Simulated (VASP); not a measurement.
These are r2SCAN meta-GGA, VASP's PBE PAW potentials (set 64) (plane waves; VASP) values and carry that method's errors.

A VASP calculation is set up with these files.

File POSCAR:
```
KZnF3
1
    4.0500000000     0.0000000000     0.0000000000
    0.0000000000     4.0500000000     0.0000000000
    0.0000000000     0.0000000000     4.0500000000
K Zn F
1 1 3
Direct
  0.0000000000   0.0000000000   0.0000000000
  0.5000000000   0.5000000000   0.5000000000
  0.5000000000   0.0000000000   0.5000000000
  0.0000000000   0.5000000000   0.5000000000
  0.5000000000   0.5000000000   0.0000000000
```

KPOINTS:
```
K-points
0
gamma
  5 5 5
```

INCAR:
```
! general
SYSTEM   =  KZnF3
PREC     =  Accurate
ENCUT    =  520
LREAL    =  F
LASPH    =  T

! electronic loop
EDIFF    =  1E-6
NELM     =  100
ALGO     =  Normal
LMAXMIX  =  4
LMIXTAU  =  T

! smearing
ISMEAR   =  0
SIGMA    =  0.05

! functional
METAGGA  =  R2SCAN

! ions
IBRION   =  2
NSW      =  60
ISIF     =  3
EDIFFG   =  -0.02

! output
LWAVE    =  F
LCHARG   =  F
```

POTCAR, in this order: K_sv Zn F (PBE.64 set). Program: vasp_std.

Task: What does the run give for the energy per atom (σ→0)?

Result: 
```
Item                            Value
---------------------  --------------
energy per atom (σ→0)  -7.671 eV/atom
```

**OSZICAR**
```
...
DAV:  14    -0.383557848620E+02   -0.11611E-03   -0.65211E-04   605   0.275E-01    0.367E-02
DAV:  15    -0.383547872565E+02    0.99761E-03   -0.19815E-04   669   0.549E-01    0.163E-02
DAV:  16    -0.383561647146E+02   -0.13775E-02   -0.49022E-04   506   0.266E-01    0.199E-02
DAV:  17    -0.383561683723E+02   -0.36577E-05   -0.25754E-05   650   0.815E-02    0.155E-02
DAV:  18    -0.383561726385E+02   -0.42661E-05   -0.51566E-06   559   0.843E-02    0.698E-03
DAV:  19    -0.383561833328E+02   -0.10694E-04   -0.70199E-06   514   0.447E-02    0.313E-03
DAV:  20    -0.383561833696E+02   -0.36794E-07   -0.12262E-06   353   0.118E-02
   1 F= -.38356183E+02 E0= -.38356183E+02  d E =-.383562E+02
```

The compound is KZnF3 in the cubic perovskite structure. The run was set to relax the cell and stopped after one ionic step at the starting lattice constant of 4.05 Å: the forces vanish by symmetry, and the pressure there is only -0.02 GPa.
